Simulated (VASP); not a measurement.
Level of theory: PBE GGA, VASP's PBE PAW potentials (set 64) (plane waves; VASP).

A VASP calculation is set up with these files.

POSCAR:
```
Li atom
1
   12.0000000000     0.0000000000     0.0000000000
    0.0000000000    12.5000000000     0.0000000000
    0.0000000000     0.0000000000    13.0000000000
Li
1
Direct
  0.0000000000   0.0000000000   0.0000000000
```

INCAR:
```
ALGO=All
EDIFF=1E-6
ENCUT=520
GGA=PE
ISMEAR=0
ISPIN=2
ISYM=0
LASPH=.True.
LCHARG=.False.
LORBIT=10
LREAL=.False.
LWAVE=.False.
MAGMOM=1
NELM=200
NUPDOWN=1
PREC=Normal
SIGMA=0.01
SYSTEM=Li atom
```

### KPOINTS
```
Automatic mesh
0
Gamma
1 1 1
0 0 0
```

POTCAR, in this order: Li_sv (PBE.64 set). Program: vasp_gam. Read from the step before: WAVECAR.

The resulting files:

File OSZICAR:
```
       N       E                     dE             d eps       ncg     rms           ort
SDA:   1    -0.300350669831E+00   -0.30035E+00    0.00000E+00     6   0.237E-06   0.000E+00
SDA:   2    -0.300350719539E+00   -0.49708E-07   -0.42170E-07     6   0.702E-06  -0.341E-06
   1 F= -.30035072E+00 E0= -.30035072E+00  d E =-.253974E-34  mag=     1.0000
```

File OUTCAR:
```
------------------------ aborting loop because EDIFF is reached ----------------------------------------
  FORCE on cell =-STRESS in cart. coord.  units (eV):
  Direction    XX          YY          ZZ          XY          YZ          ZX
  --------------------------------------------------------------------------------------
  Total       -0.0272076     -0.0179248     -0.0223940      0.0000013     -0.0000000     -0.0000005
  in kB       -0.0223546     -0.0147275     -0.0183996      0.0000011     -0.0000000     -0.0000004
  external PRESSURE =      -0.0184939 kB  Pullay stress =       0.0000000 kB
  volume of cell :     1950.00
      direct lattice vectors                 reciprocal lattice vectors
    12.000000000  0.000000000  0.000000000     0.083333333  0.000000000  0.000000000
     0.000000000 12.500000000  0.000000000     0.000000000  0.080000000  0.000000000
     0.000000000  0.000000000 13.000000000     0.000000000  0.000000000  0.076923077
 POSITION                                       TOTAL-FORCE (eV/Angst)
 -----------------------------------------------------------------------------------
      0.00000      0.00000      0.00000        -0.000005      0.000001     -0.000000
 -----------------------------------------------------------------------------------
    total drift:                               -0.000005      0.000001     -0.000000
  FREE ENERGIE OF THE ION-ELECTRON SYSTEM (eV)
  ---------------------------------------------------
  free  energy   TOTEN  =        -0.3003507195 eV

  energy  without entropy=       -0.3003507195  energy(sigma->0) =       -0.30035072

 total charge

# of ion       s       p       d       tot
------------------------------------------
    1        2.037   0.000   0.000   2.037

 magnetization (x)

# of ion       s       p       d       tot
------------------------------------------
    1        0.057  -0.000   0.000   0.057
```
(Selected blocks of OUTCAR.)

File OUTCAR:
```
 val. band max:       -3.1558671978   @ k =   0.0000   0.0000   0.0000

 cond. band min:      -1.2725167478   @ k =   0.0000   0.0000   0.0000


 Fermi energy:        -3.0094201265

 spin component 1

 k-point     1 :       0.0000    0.0000    0.0000
  band No.  band energies     occupation
      1     -51.6986      1.00000
      2      -3.1559      1.00000
      3      -1.2725      0.00000
      4      -1.2677      0.00000
      5      -1.2609      0.00000
      6      -0.3390      0.00000

 Fermi energy:       -51.3863068804

 spin component 2

 k-point     1 :       0.0000    0.0000    0.0000
  band No.  band energies     occupation
      1     -51.4723      1.00000
      2       0.0159      0.00000
      3       0.4234      0.00000
      4       1.0278      0.00000
      5       1.0284      0.00000
      6       1.1008      0.00000
```

The atom is in its 1s²2s¹ ground state. The empty spin-down levels are not converged and should not be read as the atom's 2s and 2p levels.

The cell is a free atom in a box.
